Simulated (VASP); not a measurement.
# TiCl2 (Fm-3m) in VASP: a series of runs

Runs on TiCl2. Level: PBE+U. Tasks: single point.

Program: VASP 6.6.1. These are calculated values, not measurements. Logs are shortened: lines on timing, memory, paths and dates and some standing lists are left out, and cuts for length are marked.

**1. The cell of the first run**

Symmetry: Fm-3m, No. 225, cubic system. The conventional cell has a = 5.983 Å, b = 5.983 Å, c = 5.983 Å, α = 90.00°, β = 90.00°, γ = 90.00°. Within 3.4 Å of Ti (site symmetry m-3m) lie 8 Cl at 2.59 Å. Within 3.4 Å of Cl (site symmetry -43m) lie 4 Ti at 2.59 Å and 6 Cl at 2.99 Å.

**2. Single point, PBE+U**

File INCAR:

```
PREC = Accurate ; ENCUT = 500
EDIFF = 1E-6 ; ISMEAR = 0
SIGMA = 0.02 ; LREAL = False
LASPH = True ; NELM = 200
ALGO = Normal ; ISIF = 2
LWAVE = False ; LCHARG = True
LMAXMIX = 4 ; LDAU = True
LDAUTYPE = 2 ; LDAUL = 2 -1
LDAUU = 4 0 ; LDAUJ = 0 0
LDAUPRINT = 1 ; GGA = PE
LELF = True ; LVHAR = True
NBANDS = 20 ; GGA_COMPAT = False
```

File KPOINTS:

```
Automatic mesh
0
Gamma
  6 6 6
```

File POSCAR:

```
TiCl2
1.0
    0.0000000000      2.9914215892      2.9914215892
    2.9914215892      0.0000000000      2.9914215892
    2.9914215892      2.9914215892      0.0000000000
Ti Cl
1 2
Direct
    0.0000000000      0.0000000000      0.0000000000
    0.2500000000      0.2500000000      0.2500000000
    0.7500000000      0.7500000000      0.7500000000
```

Potentials or basis: VASP PAW PBE potentials, release 64 (Ti_sv, Cl).

The run is started by

```sh
cat potpaw_PBE.64/Ti_sv/POTCAR potpaw_PBE.64/Cl/POTCAR > POTCAR
mpirun -np 1 vasp_std > vasp.out
```

OUTCAR:

```text
PREC = Accurate
   ENCUT = 500
   EDIFF = 1E-6
   ISMEAR = 0
   LREAL = False
   LASPH = True
   NELM = 200
   ISIF = 2
   GGA = PE

 ion  position               nearest neighbor table
   1  0.000  0.000  0.000-   3 2.59   3 2.59   3 2.59   2 2.59   3 2.59   2 2.59   2 2.59   2 2.59

   2  0.250  0.250  0.250-   1 2.59   1 2.59   1 2.59   1 2.59
   3  0.750  0.750  0.750-   1 2.59   1 2.59   1 2.59   1 2.59

  LATTYP: Found a face centered cubic cell.
 ALAT       =     5.9828431784

  Lattice vectors:

 A1 = (   0.0000000000,   2.9914215892,   2.9914215892)
 A2 = (   2.9914215892,   0.0000000000,   2.9914215892)
 A3 = (   2.9914215892,   2.9914215892,   0.0000000000)

Analysis of symmetry for initial positions (statically):
=====================================================================
 Subroutine PRICEL returns:
 Original cell was already a primitive cell.

 Routine SETGRP: Setting up the symmetry group for a
 face centered cubic supercell.

 Subroutine GETGRP returns: Found 48 space group operations
 (whereof 48 operations were pure point group operations)
 out of a pool of 48 trial point group operations.

The static configuration has the point symmetry O_h .

Analysis of symmetry for dynamics (positions and initial velocities):
=====================================================================
 Subroutine PRICEL returns:
 Original cell was already a primitive cell.

 Routine SETGRP: Setting up the symmetry group for a
 face centered cubic supercell.

 Subroutine GETGRP returns: Found 48 space group operations
 (whereof 48 operations were pure point group operations)
 out of a pool of 48 trial point group operations.

The dynamic configuration has the point symmetry O_h .

 Subroutine INISYM returns: Found 48 space group operations
 (whereof 48 operations are pure point group operations),
 and found     1 'primitive' translations

----------------------------------------------------------------------------------------

                                     Primitive cell

  volume of cell :      53.5381

  direct lattice vectors                    reciprocal lattice vectors
     0.000000000  2.991421589  2.991421589    -0.167144612  0.167144612  0.167144612
     2.991421589  0.000000000  2.991421589     0.167144612 -0.167144612  0.167144612
     2.991421589  2.991421589  0.000000000     0.167144612  0.167144612 -0.167144612

  length of vectors
     4.230508982  4.230508982  4.230508982     0.289502960  0.289502960  0.289502960

  position of ions in fractional coordinates (direct lattice)
     0.000000000  0.000000000  0.000000000
     0.250000000  0.250000000  0.250000000
     0.750000000  0.750000000  0.750000000

  ion indices of the primitive-cell ions
   primitive index   ion index
                 1           1
                 2           2
                 3           3

----------------------------------------------------------------------------------------

 KPOINTS: Automatic mesh

Automatic generation of k-mesh.
 Grid dimensions read from file:
 generate k-points for:    6    6    6

 Generating k-lattice:

  Cartesian coordinates                     Fractional coordinates (reciprocal lattice)
    -0.027857435  0.027857435  0.027857435     0.166666667  0.000000000  0.000000000
     0.027857435 -0.027857435  0.027857435     0.000000000  0.166666667  0.000000000
     0.027857435  0.027857435 -0.027857435     0.000000000  0.000000000  0.166666667

  Length of vectors
     0.048250493  0.048250493  0.048250493
[... 29 lines left out ...]
   total plane-waves  NPLWV =  32768
   dimension x,y,z NGX =    32 NGY =   32 NGZ =   32
   dimension x,y,z NGXF=    64 NGYF=   64 NGZF=   64
   ions per type =               1   2
   NGX,Y,Z   is equivalent  to a cutoff of  12.58, 12.58, 12.58 a.u.
   NGXF,Y,Z  is equivalent  to a cutoff of  25.15, 25.15, 25.15 a.u.
 SYSTEM =  unknown system
   PREC   = accura    normal or accurate (medium, high low for compatibility)
   ISTART =      0    job   : 0-new  1-cont  2-samecut
   ICHARG =      2    charge: 1-file 2-atom 10-const
   ISPIN  =      1    spin polarized calculation?
   LNONCOLLINEAR =      F non collinear calculations
   LSORBIT =      F    spin-orbit coupling
   LASPH  =      T    aspherical Exc in radial PAW
   ENCUT  =  500.0 eV  36.75 Ry    6.06 a.u.   7.71  7.71  7.71*2*pi/ulx,y,z
   NELM   =    200;   NELMIN=  2; NELMDL= -5     # of ELM steps
   EDIFF  = 0.1E-05   stopping-criterion for ELM
   LREAL  =      F    real-space projection
   EDIFFG = 0.1E-04   stopping-criterion for IOM
   NSW    =      0    number of steps for IOM
   IBRION =     -1    ionic relax: 0-MD 1-quasi-New 2-CG
   NFREE  =      0    steps in history (QN), initial steepest desc. (CG)
   ISIF   =      2    stress and relaxation
   ISYM   =      2    0-nonsym 1-usesym 2-fastsym
   POTIM  = 0.5000    time-step for ionic-motion
   TEBEG  =    0.0;   TEEND  =   0.0 temperature during run
   PSTRESS=    0.0 pullay stress
   NELECT =      26.0000    total number of electrons
   NUPDOWN=      -1.0000    fix difference up-down
   EMIN   =  10.00;   EMAX   =-10.00  energy-range for DOS
   EFERMI =   0.00;   METHOD = LEGACY
   ISMEAR =     0;   SIGMA  =   0.02  broadening in eV -4-tet -1-fermi 0-gaus
   EFERMI_NEDOS =   21; number of points for ismear=-14 and -15
   IALGO  =     38    algorithm
   IMIX   =      4    mixing-type and parameters
     AMIX     =   0.40;   BMIX     =  1.00
     AMIX_MAG =   1.60;   BMIX_MAG =  1.00
  volume/ion in A,a.u.               =      17.85       120.43
  Fermi-wavevector in a.u.,A,eV,Ry     =   1.286802  2.431703 22.529328  1.655859
  Thomas-Fermi vector in A             =   2.418854
   LORBIT       =      0    0 simple, 1 ext, 2 COOP (PROOUT), +10 PAW based schemes
 LDA+U is selected, type is set to LDAUTYPE =  2
   angular momentum for each species LDAUL =     2   -1
   U (eV)           for each species LDAUU =   4.0  0.0
   J (eV)           for each species LDAUJ =   0.0  0.0
   GGA     = PE    functional components
   LHFCALC =     F    Hartree Fock is set to
   AEXX    =    0.0000 exact exchange contribution
   IVDW    =     0    specifies the selected vdW correction
   LEPSILON=     F    determine dielectric tensor
   LRPA    =     F    only Hartree local field effects (RPA)
 non-spin polarized calculation
 Gauss-broadening in eV      SIGMA  =   0.02
  energy-cutoff  :      500.00
  volume of cell :       53.54
 maximum number of plane-waves:      1380
   NGX = 15   NGY = 15   NGZ = 15

atom =   1  type =  1  l = 2

 onsite density matrix

spin component  1

  0.0767 -0.0000 -0.0000 -0.0000  0.0000
 -0.0000  0.0767  0.0000 -0.0000  0.0000
 -0.0000  0.0000  0.3509 -0.0000 -0.0000
 -0.0000 -0.0000 -0.0000  0.0767  0.0000
  0.0000  0.0000 -0.0000  0.0000  0.3509

spin component  2

  0.0767 -0.0000 -0.0000 -0.0000  0.0000
 -0.0000  0.0767  0.0000 -0.0000  0.0000
 -0.0000  0.0000  0.3509 -0.0000 -0.0000
 -0.0000 -0.0000 -0.0000  0.0767  0.0000
  0.0000  0.0000 -0.0000  0.0000  0.3509

 occupancies and eigenvectors

  o =  0.0767  v =  0.0000  0.0179  0.0000  0.9998  0.0000  0.0000  0.0000  0.0000  0.0000  0.0000      0.0000  0.0000  0.0000  0.0000  0.0000  0.0000  0.0000  0.0000  0.0000  0.0000
  o =  0.0767  v =  0.0000  0.0000  0.0000  0.0000  0.0000  0.0000  0.0179  0.0000  0.9998  0.0000      0.0000  0.0000  0.0000  0.0000  0.0000  0.0000  0.0000  0.0000  0.0000  0.0000
  o =  0.0767  v =  1.0000  0.0000  0.0000  0.0000  0.0000  0.0000  0.0000  0.0000  0.0000  0.0000      0.0000  0.0000  0.0000  0.0000  0.0000  0.0000  0.0000  0.0000  0.0000  0.0000
  o =  0.0767  v =  0.0000  0.0000  0.0000  0.0000  0.0000  1.0000  0.0000  0.0000  0.0000  0.0000      0.0000  0.0000  0.0000  0.0000  0.0000  0.0000  0.0000  0.0000  0.0000  0.0000
  o =  0.0767  v =  0.0000  0.0000  0.0000  0.0000  0.0000  0.0000 -0.9998  0.0000  0.0179 -0.0000      0.0000  0.0000  0.0000  0.0000  0.0000  0.0000  0.0000  0.0000  0.0000  0.0000
  o =  0.0767  v =  0.0000 -0.9998  0.0000  0.0179 -0.0000  0.0000  0.0000  0.0000  0.0000  0.0000      0.0000  0.0000  0.0000  0.0000  0.0000  0.0000  0.0000  0.0000  0.0000  0.0000
  o =  0.3509  v =  0.0000 -0.0000 -0.9988  0.0000  0.0480  0.0000  0.0000  0.0000  0.0000  0.0000      0.0000  0.0000  0.0000  0.0000  0.0000  0.0000  0.0000  0.0000  0.0000  0.0000
  o =  0.3509  v =  0.0000  0.0000  0.0000  0.0000  0.0000  0.0000 -0.0000 -0.9988  0.0000  0.0480      0.0000  0.0000  0.0000  0.0000  0.0000  0.0000  0.0000  0.0000  0.0000  0.0000
  o =  0.3509  v =  0.0000 -0.0000  0.0480 -0.0000  0.9988  0.0000  0.0000  0.0000  0.0000  0.0000      0.0000  0.0000  0.0000  0.0000  0.0000  0.0000  0.0000  0.0000  0.0000  0.0000
  o =  0.3509  v =  0.0000  0.0000  0.0000  0.0000  0.0000  0.0000 -0.0000  0.0480 -0.0000  0.9988      0.0000  0.0000  0.0000  0.0000  0.0000  0.0000  0.0000  0.0000  0.0000  0.0000

 number of electron      26.0000002 magnetization

 Free energy of the ion-electron system (eV)
  ---------------------------------------------------
  ext. energy  EPLUGINS =         0.00000000
  ---------------------------------------------------
  free energy    TOTEN  =       -11.31682075 eV

  energy without entropy =      -11.31435685  energy(sigma->0) =      -11.31558880

 E-fermi :   8.0031     XC(G=0): -10.4062

 val. band max:        7.9998449888   @ k =   0.3333   0.0000   0.0000
 cond. band min:       8.0060205253   @ k =   0.5000   0.1667   0.0000
 fundamental gap:      0.0061755364
 Fermi energy:         8.0031485750

 k-point     1 :       0.0000    0.0000    0.0000
  band No.  band energies     occupation
      1     -50.5620      2.00000
      2     -26.8247      2.00000
      3     -26.8247      2.00000
      4     -26.8247      2.00000
      5     -10.8547      2.00000
      6      -8.1916      2.00000
[... 357 lines left out ...]
     19      14.3133      0.00000
     20      14.8327      0.00000

------------------------ aborting loop because EDIFF is reached ----------------------------------------

  FORCE on cell =-STRESS in cart. coord.  units (eV):
  Direction    XX          YY          ZZ          XY          YZ          ZX
  --------------------------------------------------------------------------------------
  -------------------------------------------------------------------------------------
  Total        3.5947051      3.5947051      3.5947051      0.0000000      0.0000000     -0.0000000
  in kB      107.5749068    107.5749068    107.5749068      0.0000000      0.0000000     -0.0000000
  external PRESSURE =     107.5749068 kB  Pullay stress =       0.0000000 kB

 VOLUME and BASIS-vectors are now :
 -----------------------------------------------------------------------------
  energy-cutoff  :      500.00
  volume of cell :       53.54
      direct lattice vectors                 reciprocal lattice vectors
     0.000000000  2.991421589  2.991421589    -0.167144612  0.167144612  0.167144612
     2.991421589  0.000000000  2.991421589     0.167144612 -0.167144612  0.167144612
     2.991421589  2.991421589  0.000000000     0.167144612  0.167144612 -0.167144612

 POSITION                                       TOTAL-FORCE (eV/Angst)
 -----------------------------------------------------------------------------------
      0.00000      0.00000      0.00000        -0.000000      0.000000      0.000000
      1.49571      1.49571      1.49571         0.000000      0.000000      0.000000
      4.48713      4.48713      4.48713         0.000000     -0.000000     -0.000000
 -----------------------------------------------------------------------------------
    total drift:                                0.000000     -0.000000      0.000000

  FREE ENERGIE OF THE ION-ELECTRON SYSTEM (eV)
  ---------------------------------------------------
  free  energy   TOTEN  =       -11.3168207496 eV

  energy  without entropy=      -11.3143568486  energy(sigma->0) =      -11.31558880
```

It took 15 s on 1 thread of Intel Xeon 8481C, shared host; peak memory 0.17 GiB.

Results:

```
Free energy            : -11.3168 eV
Pressure               : 10.8 GPa
Band gap on the k mesh : zero (bands 13 and 14 overlap by 0.58 eV)
```

Levels at points of the mesh, in eV from the Fermi level:
```csv
k point,band 10,band 11,band 12,band 13,band 14,band 15,band 16,band 17
"(0.00, 0.00, 0.00)",-4.04,-4.04,-4.04,-0.53,-0.53,2.77,3.06,3.06
"(0.50, 0.00, 0.00)",-6.00,-5.75,-5.75,0.01,0.01,1.64,2.60,2.60
"(0.50, 0.50, 0.00)",-4.05,-4.05,-3.04,-0.66,0.25,1.65,2.08,2.08
```

Eigenvalues of the final occupation matrices:
```tsv
site	spin	trace	eigenvalues
site 1 d	1	0.93	0.08 0.08 0.08 0.35 0.35
site 1 d	2	0.93	0.08 0.08 0.08 0.35 0.35
```

Caveat: the cell stands under pressure; U without spin polarisation on a metal has little footing.

**3. Single point, PBE+U**

This run uses another cell than the first one, of 20.52 Å³/atom.

File INCAR:

```
ALGO = Normal ; EDIFF = 1E-6
ENCUT = 500 ; GGA = PE
GGA_COMPAT = False ; ISIF = 2
ISMEAR = 0 ; LASPH = True
LCHARG = False ; LDAU = True
LDAUJ = 0 0 ; LDAUL = 2 -1
LDAUPRINT = 1 ; LDAUTYPE = 2
LDAUU = 4 0 ; LMAXMIX = 4
LREAL = False ; LWAVE = False
NBANDS = 20 ; NELM = 200
PREC = Accurate ; SIGMA = 0.02
```

File KPOINTS:

```
k-points
0
Gamma
  6 6 6
```

File POSCAR:

```
TiCl2
1.0
    0.0000000000      3.1340811481      3.1340811481
    3.1340811481      0.0000000000      3.1340811481
    3.1340811481      3.1340811481      0.0000000000
Ti Cl
1 2
Direct
    0.0000000000      0.0000000000      0.0000000000
    0.2500000000      0.2500000000      0.2500000000
    0.7500000000      0.7500000000      0.7500000000
```

Potentials or basis: VASP PAW PBE potentials, release 64 (Ti_sv, Cl).

The run is started by

```sh
cat potpaw_PBE.64/Ti_sv/POTCAR potpaw_PBE.64/Cl/POTCAR > POTCAR
mpirun -np 1 vasp_std > vasp.out
```

Run time: 9.1 s. Hardware: 1 thread of Intel Xeon 8481C, shared host; peak memory 0.17 GiB.

The run converged. Its results:

| Property | Result |
| --- | --- |
| Free energy | -11.5598 eV |
| Pressure | 0.0 GPa |
| Band gap on the k mesh | zero (bands 13 and 14 overlap by 0.42 eV) |

Levels at points of the mesh, in eV from the Fermi level:
```
           k point  band 11  band 12  band 13  band 14  band 15  band 16
(0.00, 0.00, 0.00)    -3.90    -3.90    -0.38    -0.38     1.97     2.71
(0.50, 0.00, 0.00)    -5.29    -5.29     0.02     0.02     1.56     2.32
(0.50, 0.50, 0.00)    -3.84    -3.09    -0.47     0.16     1.53     1.93
```

Eigenvalues of the final occupation matrices:
```csv
site,spin,trace,eigenvalues
site 1 d,1,0.91,0.06 0.06 0.06 0.37 0.37
site 1 d,2,0.91,0.06 0.06 0.06 0.37 0.37
```

Caveat: U without spin polarisation on a metal has little footing.
